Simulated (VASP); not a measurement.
Level of theory: PBEsol GGA, VASP's PBE PAW potentials (set 64) (plane waves; VASP). Each cell was relaxed at this level, without spin-orbit coupling.

Question: Which of these comes out without a gap?
(A) K2S, Fm-3m (225)
(B) SrTe, Fm-3m (225)
(C) MoTe2, P6_3/mmc (194)
(D) TaC, Fm-3m (225)

Answer: D, TaC, Fm-3m (225). The others have gaps of 2.35 eV (K2S, Fm-3m (225)), 0.72 eV (MoTe2, P6_3/mmc (194)), 1.55 eV (SrTe, Fm-3m (225)).
